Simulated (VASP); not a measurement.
KMgF₃ (cubic perovskite) is relaxed at rising pressure, each step from the one before. Symmetry mostly holds the structure type, and other phases were not tried. The k-mesh is the same at every pressure.

Here is the system:

```cif
data_F3KMg
_chemical_formula_sum 'K1 Mg1 F3'
_space_group_name_H-M_alt 'P 1'
_space_group_IT_number 1
_cell_length_a 3.98526
_cell_length_b 3.98526
_cell_length_c 3.98526
_cell_angle_alpha 90.000
_cell_angle_beta 90.000
_cell_angle_gamma 90.000
loop_
_space_group_symop_operation_xyz
  'x, y, z'
loop_
_atom_site_label
_atom_site_type_symbol
_atom_site_fract_x
_atom_site_fract_y
_atom_site_fract_z
_atom_site_occupancy
K1 K 0.00000 0.00000 0.00000 1
Mg1 Mg 0.50000 0.50000 0.50000 1
F1 F 0.50000 0.00000 0.50000 1
F2 F 0.00000 0.50000 0.50000 1
F3 F 0.50000 0.50000 0.00000 1
```

The numbers are results of PBEsol GGA, VASP's PBE PAW potentials (set 64) (plane waves; VASP 6.6.1), not measurements. Run with 620 eV cut-off, 6×6×6 Γ-centred mesh, Gaussian smearing of 0.050 eV, potentials K_sv Mg F.

```tsv
P (GPa)	V (Å³/atom)	H − H(0) (eV/atom)	space group	gap on the mesh (eV)	k-mesh
0	12.66	0.000	Pm-3m	7.13	6×6×6
5	11.92	0.385	Pm-3m	7.59	6×6×6
10	11.37	0.749	Pm-3m	7.98	6×6×6
20	10.57	1.435	Pm-3m	8.62	6×6×6
30	10.00	2.079	Pm-3m	9.15	6×6×6
45	9.36	2.985	Pm-3m	9.84	6×6×6
```

Pressures at which the relaxation failed are left out.
